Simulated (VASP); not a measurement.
All values below come from RPBE GGA, VASP's PBE PAW potentials (set 64) (plane waves; VASP). For the first row: Numerical set-up: 520 eV cut-off, 8×8×8 Γ-centred mesh, Gaussian smearing of 0.050 eV, potentials Be Te.

| system | energy (eV/atom) |
|---|---|
| BeTe (zinc blende) | -3.5228 |
| Be (hcp) | -3.5125 |
| Te (trig) | -2.8280 |

The references are the elements' solids at the same level; no temperature or zero-point terms are added.  RPBE has no dispersion term, and its relaxed Te cell (a = 6.55 Å, 71.4 Å³/atom) is far larger than that of real trigonal Te: the chains have drifted apart, so the Te reference lacks most of the binding between chains. Spin-orbit coupling is left out too.

Problem. What is the formation energy per atom of BeTe?

Solution. The references average (1×(-3.5125) + 1×(-2.8280))/2 = -3.1703 eV, so the formation energy is -3.5228 − (-3.1703) = -0.353 eV/atom.
